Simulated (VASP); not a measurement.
These are LDA (Ceperley-Alder, Perdew-Zunger), VASP's LDA PAW potentials (set 64) (plane waves; VASP 6.6.1) values and carry that method's errors.

VASP input:

File POSCAR:
```
Mg2Si
1
    0.0000000000     3.0613705109     3.0613705109
    3.0613705109     0.0000000000     3.0613705109
    3.0613705109     3.0613705109     0.0000000000
Mg Si
2 1
Direct
  0.2500000000   0.2500000000   0.2500000000
  0.7500000000   0.7500000000   0.7500000000
  0.0000000000   0.0000000000   1.0000000000
```

### INCAR
```
ALGO  =  Normal
EDIFF  =  1E-7
ENCUT  =  400
ISIF  =  2
ISMEAR  =  0
LASPH  =  .TRUE.
LCHARG  =  .FALSE.
LORBIT  =  11
LREAL  =  .FALSE.
LWAVE  =  .TRUE.
NELM  =  100
PREC  =  Accurate
SIGMA  =  0.05
SYSTEM  =  Mg2Si
```

KPOINTS:
```
Automatic mesh
0
gamma
 7 7 7
```

**KPOINTS_OPT**
```
k-points along high-symmetry lines
16
Line-mode
Reciprocal
  0.000000   0.000000   0.000000 ! GAMMA
  0.500000   0.000000   0.500000 ! X

  0.500000   0.000000   0.500000 ! X
  0.625000   0.250000   0.625000 ! U

  0.375000   0.375000   0.750000 ! K
  0.000000   0.000000   0.000000 ! GAMMA

  0.000000   0.000000   0.000000 ! GAMMA
  0.500000   0.500000   0.500000 ! L

  0.500000   0.500000   0.500000 ! L
  0.500000   0.250000   0.750000 ! W

  0.500000   0.250000   0.750000 ! W
  0.500000   0.000000   0.500000 ! X
```

POTCAR, in this order: Mg Si (LDA.64 set). Program: vasp_std.

What VASP printed:

OSZICAR:
```
       N       E                     dE             d eps       ncg     rms          rms(c)
DAV:   1     0.310050806277E+01    0.31005E+01   -0.24240E+03   320   0.584E+02
DAV:   2    -0.104343116529E+02   -0.13535E+02   -0.12679E+02   432   0.624E+01
DAV:   3    -0.107106310462E+02   -0.27632E+00   -0.27632E+00   456   0.104E+01
DAV:   4    -0.107115416291E+02   -0.91058E-03   -0.91058E-03   488   0.726E-01
DAV:   5    -0.107115433707E+02   -0.17416E-05   -0.17418E-05   456   0.247E-02    0.382E+00
DAV:   6    -0.101700224975E+02    0.54152E+00   -0.12873E+00   360   0.483E+00    0.215E+00
DAV:   7    -0.100826341196E+02    0.87388E-01   -0.41515E-01   432   0.287E+00    0.101E+00
DAV:   8    -0.100780766548E+02    0.45575E-02   -0.95655E-03   376   0.730E-01    0.195E-01
DAV:   9    -0.100780255343E+02    0.51120E-04   -0.21674E-04   456   0.865E-02    0.109E-01
DAV:  10    -0.100780325066E+02   -0.69722E-05   -0.41319E-05   440   0.351E-02    0.503E-02
DAV:  11    -0.100780317173E+02    0.78929E-06   -0.30650E-06   392   0.977E-03    0.116E-02
DAV:  12    -0.100780316966E+02    0.20701E-07   -0.39048E-07   408   0.338E-03
   1 F= -.10078032E+02 E0= -.10078004E+02  d E =-.559345E-04
       N       E                     dE             ncg
       N       E                     dE             ncg
       N       E                     dE             ncg
       N       E                     dE             ncg
       N       E                     dE             ncg
```

OUTCAR:
```
------------------------ aborting loop because EDIFF is reached ----------------------------------------
  FORCE on cell =-STRESS in cart. coord.  units (eV):
  Direction    XX          YY          ZZ          XY          YZ          ZX
  --------------------------------------------------------------------------------------
  Total        1.5140117      1.5140117      1.5140117     -0.0000000     -0.0000000      0.0000000
  in kB       42.2729084     42.2729084     42.2729084     -0.0000000     -0.0000000      0.0000000
  external PRESSURE =      42.2729084 kB  Pullay stress =       0.0000000 kB
  volume of cell :       57.38
      direct lattice vectors                 reciprocal lattice vectors
     0.000000000  3.061370511  3.061370511    -0.163325543  0.163325543  0.163325543
     3.061370511  0.000000000  3.061370511     0.163325543 -0.163325543  0.163325543
     3.061370511  3.061370511  0.000000000     0.163325543  0.163325543 -0.163325543
  FREE ENERGIE OF THE ION-ELECTRON SYSTEM (eV)
  ---------------------------------------------------
  free  energy   TOTEN  =       -10.0780316966 eV

  energy  without entropy=      -10.0779757621  energy(sigma->0) =      -10.07800373

 total charge

# of ion       s       p       d       tot
------------------------------------------
    1        0.197   0.171   0.031   0.399
    2        0.197   0.171   0.031   0.399
    3        0.764   1.020   0.000   1.783
--------------------------------------------------
tot          1.157   1.363   0.061   2.581
```
(Selected blocks of OUTCAR.)

**OUTCAR**
```
 val. band max:        4.2031760782   @ k =   0.0000   0.0000   0.0000

 cond. band min:       4.3617939623   @ k =   0.4286   0.4286   0.0000


 Fermi energy:         4.2777548264

 k-point     1 :       0.0000    0.0000    0.0000
  band No.  band energies     occupation
      1      -5.4116      2.00000
      2       4.2032      1.96509
      3       4.2032      1.96509
      4       4.2032      1.96509
      5       6.6205      0.00000
      6       6.8607      0.00000
      7       6.8607      0.00000
      8       6.8607      0.00000

 k-point     2 :       0.1429    0.0000    0.0000
  band No.  band energies     occupation
      1      -5.2086      2.00000
      2       2.7606      2.00000
      3       3.9952      2.00000
      4       3.9952      2.00000
      5       6.5013      0.00000
      6       7.2191      0.00000
      7       7.2191      0.00000
      8       8.1336      0.00000

 k-point     3 :       0.2857    0.0000    0.0000
  band No.  band energies     occupation
      1      -4.6377      2.00000
      2       0.7761      2.00000
      3       3.6701      2.00000
      4       3.6701      2.00000
      5       6.0671      0.00000
      6       7.2113      0.00000
      7       7.2113      0.00000
      8       9.6397      0.00000

 k-point     4 :       0.4286    0.0000    0.0000
  band No.  band energies     occupation
      1      -3.9275      2.00000
      2      -0.6947      2.00000
      3       3.4838      2.00000
      4       3.4838      2.00000
      5       5.8147      0.00000
      6       6.8217      0.00000
      7       6.8217      0.00000
      8       9.4504      0.00000

 k-point     5 :       0.1429    0.1429    0.0000
  band No.  band energies     occupation
      1      -5.1405      2.00000
      2       3.0221      2.00000
      3       3.5301      2.00000
      4       3.5301      2.00000
      5       6.2460      0.00000
      6       7.3435      0.00000
      7       7.9001      0.00000
...
```

The compound is Mg2Si in the antifluorite structure. This cell is one point of a volume scan, at 0.94 of the reference volume. The conduction band minimum printed above is only the lowest value on the 7×7×7 mesh, which misses X. Along the band path the minimum lies at X, at 4.222 eV, so the LDA gap of this compressed cell is indirect (Γ to X) and only 0.019 eV.
